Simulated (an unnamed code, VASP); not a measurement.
# Se (linear Se chain) in two plane-wave programs, part 2 of 2

Wanted: the spread between two codes on one cell, functional and k mesh. The cell is taken from a series of runs on this material, whose earlier steps may have relaxed, scaled, displaced or heated it; both programs get it as it stands.

VASP 6.6.1 and the unnamed code.

So far: The structure; the unnamed code: single point, PBE, pair 1; VASP: single point, PBE, pair 1; Differences; VASP: single point, PBE, pair 2.

### Step 6. The unnamed code: single point, PBE, pair 2

Level of this step: the unnamed code beside VASP: Kohn-Sham DFT, plane waves, PBE (unnamed code).

The same cell, functional, mesh and smearing now go to the unnamed code, which takes its cutoff from its data sets.

The cell is taken from a series of runs on this material, whose earlier steps may have relaxed, scaled, displaced or heated it; both programs get it as it stands.

Contents of input.yaml:

```yaml
crystal:
  lattice:
    - [7.5, 0.0, 0.0]
    - [0.0, 7.5, 0.0]
    - [0.0, 0.0, 2.1821505158]
  atoms:
    - { symbol: Se, position: [0.5, 0.5, 0.0], spin: 0.3 }
magnetization:
  spin_polarized: true
kpoints:
  mp_grid: { grid: [1, 1, 37] }
scf:
  occupations: { method: fermi_dirac, width: 0.05 }
hamiltonian:
  xc: pbe
output:
  transmission:
    e_range: [-2, 2]
    de: 0.035
    kmesh: [1, 1]
    reduced_basis: true
    leads: [[0, 0]]
  stress: true
```

Launch:

```sh
dft run input.yaml --threads 4 --pin off --max-ram 8192MiB --backend cpu --events-out ev --progress --plain --runs-dir out
```

Numbers of over 12 decimals in the logs are rounded to 6 here.

Log:

```text
[...]
Crystal: 1 atoms, lattice volume = 122.746 Å³
Basis set: ecut = 420 eV, 2431 PW (Γ)
Bands: 13, of which v1, the nominal top of the filled ones, is band 8 counted from 1 (7 counted from 0)
Symmetry: 16 space group operations
[...]
k-points: 19 of 37
[...]
Starting moments: Σ|m| = 0.3 μB on 1 of 1 site
[...]
--- Transmission ---
  basis      : 497 plane waves across, 3 finite elements along
  points     : 1, standing for a mesh of 1 x 1
[...]
crystal 0  : Se1, at the sites [0, 0], period 2.1822 Å: whole cells are its period
[...]
filled         : 38.2 meV over the level at which it is neutral
    channels       : 3.000000e0 up, 3.000000e0 down
[...]
[key lines of the parts left out:]
SCF converged after 13 iterations
Magnetization: 0.0000 μB (8.0000 up, 8.0000 down)
Free energy (F): -5468.214620 eV
Fermi energy:    -2.207745 eV
P = ⅓ Tr σ = 3.1005 GPa (31.005 kbar)
```

Elapsed: 28 s, on 4 threads of Arm Neoverse V2, shared host.

### Step 7. Comparison

What differs besides the data sets and the points named for the pairs above, as far as they apply: the data sets hold 16 valence electrons in the unnamed code (on its default PAW (the set named soft_2) files) and 6 in VASP. Total energies have different zeros and are not compared.

Compared:

| quantity | unnamed code | VASP | difference |
| --- | --- | --- | --- |
| pressure (GPa) | 3.10 | 3.15 | -0.05 |

### Step 8. The unnamed code: single point, PBE, pair 3

A single point takes one fixed geometry, so differences don't come from the geometry; what else differs is listed under the comparison. The cell compared in this pair holds 128.08 Å³, against 122.75 Å³ for the pair before.

The cell is taken from a series of runs on this material, whose earlier steps may have relaxed, scaled, displaced or heated it; both programs get it as it stands.

Changes to input.yaml since step 6:

```diff
@@ -4,3 +4,3 @@
     - [0.0, 7.5, 0.0]
-    - [0.0, 0.0, 2.1821505158]
+    - [0.0, 0.0, 2.2770266251]
   atoms:
@@ -10,3 +10,3 @@
 kpoints:
-  mp_grid: { grid: [1, 1, 37] }
+  mp_grid: { grid: [1, 1, 36] }
 scf:
```

Log:

```text
[...]
Crystal: 1 atoms, lattice volume = 128.083 Å³
Basis set: ecut = 420 eV, 2511 PW (Γ)
Bands: 13, of which v1, the nominal top of the filled ones, is band 8 counted from 1 (7 counted from 0)
Symmetry: 16 space group operations
[...]
k-points: 19 of 36
[...]
Starting moments: Σ|m| = 0.3 μB on 1 of 1 site
[...]
--- Transmission ---
  basis      : 497 plane waves across, 3 finite elements along
  points     : 1, standing for a mesh of 1 x 1
[...]
crystal 0  : Se1, at the sites [0, 0], period 2.2770 Å: whole cells are its period
[...]
filled         : 27.0 meV over the level at which it is neutral
    channels       : 3.000000e0 up, 3.000000e0 down
[...]
[key lines of the parts left out:]
SCF converged after 13 iterations
Magnetization: 0.0000 μB (8.0000 up, 8.0000 down)
Free energy (F): -5468.439610 eV
Fermi energy:    -2.591717 eV
P = ⅓ Tr σ = 1.4548 GPa (14.548 kbar)
```

Elapsed: 28 s, on 4 threads of Arm Neoverse V2, overloaded host.

### Step 9. VASP: single point, PBE, pair 3

The same cell, functional, mesh and smearing now go to VASP, with its own data sets.

Contents of INCAR:

```
SYSTEM = Se
PREC = Accurate
ENCUT = 500
EDIFF = 1E-06
NELM = 200
ISMEAR = -1
SIGMA = 0.05
LREAL = .FALSE.
ALGO = Normal
GGA = PE
NBANDS = 9
ISPIN = 2
MAGMOM = 0
LORBIT = 11
LWAVE = .FALSE.
LCHARG = .FALSE.
ISIF = 2
LASPH = .TRUE.
GGA_COMPAT = .FALSE.
```

Contents of POSCAR:

```
Se
1.0
    7.5000000000      0.0000000000      0.0000000000
    0.0000000000      7.5000000000      0.0000000000
    0.0000000000      0.0000000000      2.2770266251
Se
1
Direct
    0.5000000000      0.5000000000      0.0000000000
```

Contents of KPOINTS:

```
Automatic mesh
0
Gamma
1 1 36
0 0 0
```

PAW data sets: Se (PBE family, release 64).

Launch:

```sh
mpirun -np 1 vasp_std
```

Log:

```text
[... set-up lines as in an earlier step ...]
 entering main loop
       N       E                     dE             d eps       ncg     rms          rms(c)
DAV:   1     0.349879685892E+02    0.34988E+02   -0.20137E+03   684   0.431E+02
DAV:   2    -0.261638763274E+00   -0.35250E+02   -0.28730E+02   929   0.678E+01
DAV:   3    -0.284294048185E+01   -0.25813E+01   -0.25271E+01   777   0.277E+01
DAV:   4    -0.286947291368E+01   -0.26532E-01   -0.26523E-01   931   0.329E+00
[...]
DAV:  14    -0.286555325430E+01   -0.33670E-05   -0.75767E-08   749   0.132E-03    0.796E-04
DAV:  15    -0.286555657749E+01   -0.33232E-05   -0.18755E-07   688   0.214E-03    0.154E-04
DAV:  16    -0.286555665660E+01   -0.79110E-07   -0.37278E-09   744   0.398E-04
   1 F= -.28655567E+01 E0= -.28623870E+01  d E =-.633931E-02  mag=     0.0000
```

From OUTCAR (step 9):

```text
  Total        0.0639105      0.0639105      3.4233855     -0.0000000      0.0000000      0.0000000
  in kB        0.7994516      0.7994516     42.8228686     -0.0000000      0.0000000      0.0000000
  external PRESSURE =      14.8072573 kB  Pullay stress =       0.0000000 kB

  FREE ENERGIE OF THE ION-ELECTRON SYSTEM (eV)
  ---------------------------------------------------
  free  energy   TOTEN  =        -2.8655566566 eV

  energy  without entropy=       -2.8592173470  energy(sigma->0) =       -2.86238700

 magnetization (x)
# of ion       s       p       d       tot
------------------------------------------
    1        0.000   0.000   0.000   0.000

[... 2 parts as in an earlier step ...]

[... 2 further parts left out ...]
[key lines of the parts left out:]
E-fermi :  -3.4869
```

### Step 10. Differences

What differs besides the data sets and the points named for the pairs above, as far as they apply: the data sets hold 16 valence electrons in the unnamed code (on its default PAW (the set named soft_2) files) and 6 in VASP. Total energies have different zeros and are not compared.

Both answers:

| quantity | unnamed code | VASP | difference |
| --- | --- | --- | --- |
| pressure (GPa) | 1.45 | 1.48 | -0.03 |

### Step 11. What came out

```
difference in pressure (single point, PBE, pair 1) : -0.083 GPa
difference in pressure (single point, PBE, pair 2) : -0.045 GPa
difference in pressure (single point, PBE, pair 3) : -0.026 GPa
```

What this shows: The difference in pressure is -0.083 GPa (single point, PBE, pair 1), within the 1 GPa picked in this series as the mark of a large difference. The data sets hold unlike numbers of valence electrons (16 in the unnamed code and 6 in VASP), so part of the differences may come from the potentials. 5 further pairs of this series are not shown here. Such differences can come from data sets, numerical settings and the points named under the comparisons, not from the functional's error against experiment.

[Lines on the potential files, build, host, timing and source positions are cut from VASP's logs without a mark.]

[Logs are printed without paths, hosts, clocks, repeated set-up lines and the standing remarks that a program may print on its own settings, such as how far it seeks lower states.]

[Hosts, paths, dates, database ids (printed as entryN), source tags and the programs' standing remarks are cut or masked in the printed files.]

[VASP runs that did not converge can be left out without a line of their own.]
